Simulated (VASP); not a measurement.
VASP input:

### KPOINTS
```
K-points
0
gamma
8 8 8
0 0 0
```

**INCAR**
```
# general
SYSTEM  = Ba2N
PREC    = Accurate
ENCUT   = 520
LREAL   = .False.
LASPH   = .True.

# electronic loop
EDIFF   = 1E-6
NELM    = 100
ALGO    = Normal
LMAXMIX = 4

# smearing
ISMEAR  = 1
SIGMA   = 0.1

# functional
GGA     = PE
IVDW    = 12

# ions
IBRION  = 2
NSW     = 60
ISIF    = 3
EDIFFG  = -0.02

# output
LWAVE   = .False.
LCHARG  = .False.
```

**POSCAR**
```
Ba2N
1.0
  1.9896064654   1.1486997154   7.4813224800
 -1.9896064654   1.1486997154   7.4813224800
  0.0000000000  -2.2973994309   7.4813224800
Ba N
2 1
Cart
  0.0000000000  -0.0000000000   5.9721834652
 -0.0000000000  -0.0000000001  16.4717839748
  0.0000000000  -0.0000000001  22.4439674400
```

POTCAR, in this order: Ba_sv N (PBE.64 set). Program: vasp_std.

**Question.** Translate this PBE-D3(BJ) calculation to the unnamed code.

**Answer.** One equivalent input (not run):
Unnamed-code input:
```yaml
crystal:
  lattice:
    - [1.9896065, 1.1486997, 7.4813225]
    - [-1.9896065, 1.1486997, 7.4813225]
    - [0.0000000, -2.2973994, 7.4813225]
  atoms:
    - { symbol: Ba, position: [0.2660930, 0.2660930, 0.2660930] }
    - { symbol: Ba, position: [0.7339070, 0.7339070, 0.7339070] }
    - { symbol: N, position: [1.0000000, 1.0000000, 1.0000000] }
kpoints:
  mp_grid: { grid: [8, 8, 8] }
hamiltonian:
  xc: pbe
  dispersion: d3bj
  pseudopotentials: { kind: paw }
scf:
  occupations: { method: methfessel_paxton, width: 0.1 }
  max_iter: 100
relax:
  max_steps: 60
  f_tol: 0.02
  cell: {}
output: { forces: true, stress: true, eigenvalues: true }
```
Limits of the translation: each code has its own PAW files, so the cut-off isn't converted (ENCUT is set for VASP's; basis.ecutwfc is left out, and the unnamed code then takes the one that its files recommend); the unnamed code stops its SCF on the density residual and VASP on the energy change (EDIFF).

The structure comes from a measured Ba2N entry (R-3m) of the Crystallography Open Database, whose conditions weren't checked. This run relaxes it. Symmetry was kept, so distortions that lower it aren't found. The start is the result of an earlier pass.
